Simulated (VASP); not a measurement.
Write the native input for VASP 6.6.1 that does the following.

- Task: relaxation of cell and atoms
- Functional: LDA
- Potentials or basis: VASP PAW LDA potentials, release 64 (Cs_sv, Ge_d, Cl)
- Cutoff: 600 eV
- k mesh: 5 × 5 × 6
- Occupations: gaussian, width 0.05 eV
- Spin: no spin polarisation
- Further INCAR settings: ALGO = Normal; EDIFF = 1e-06; IBRION = 2; EDIFFG = -0.01; NSW = 60; ISIF = 3

The structure of Cs2GeCl lies in POSCAR:

```
Cs2GeCl
1.0
    5.2781000800      0.0000000000      0.0000000000
    0.0000000000      5.2781000800      0.0000000000
    0.0000000000      0.0000000000      4.9962220800
Cs Ge Cl
2 1 1
Direct
    0.0000000000      0.5000000000      0.5000000000
    0.5000000000      0.0000000000      0.5000000000
    0.5000000000      0.5000000000      0.0000000000
    0.0000000000      0.0000000000      0.0000000000
```

The cell was built by a generator and needn't be a form met in nature.

The input as run:

INCAR

```
SYSTEM = Cs2GeCl
ALGO = Normal ; EDIFF = 1E-6
EDIFFG = -0.01 ; ENCUT = 600
GGA = CA ; IBRION = 2
ISIF = 3 ; ISMEAR = 0
LASPH = .TRUE. ; LCHARG = .FALSE.
LREAL = .FALSE. ; LWAVE = .FALSE.
NELM = 60 ; NSW = 60
PREC = Accurate ; SIGMA = 0.05
```

KPOINTS

```
k-points
0
G
  5 5 6
  0 0 0
```

Potentials or basis: VASP PAW LDA potentials, release 64 (Cs_sv, Ge_d, Cl).

The run is started by

```console
$ cat potpaw_LDA.64/Cs_sv/POTCAR potpaw_LDA.64/Ge_d/POTCAR potpaw_LDA.64/Cl/POTCAR > POTCAR
$ mpirun -np 1 vasp_std > vasp.out
```

It gave:

```json
{
 "Relaxed volume": "32.51 Å³/atom",
 "Relaxed cell": "a = 5.984 Å, b = 5.984 Å, c = 3.632 Å, α = 90.00°, β = 90.00°, γ = 90.00°",
 "Space group after relaxing (to 0.05 Å)": "P4/mmm (No. 123)",
 "Energy gained by relaxing": "197.4 meV/atom",
 "Ionic steps": "15",
 "Pressure after relaxing": "0.0 GPa",
 "Band gap on the k mesh": "none (metal or under the smearing width)"
}
```

Caveat: an odd number of electrons without spin polarisation forces a metal; a magnetic or distorted state may lie lower.

Wall time 12 min on 1 thread of Intel(R) Xeon(R) Platinum 8375C CPU @ 2.90GHz (Ice Lake) (shared host), peak memory 0.29 GiB.
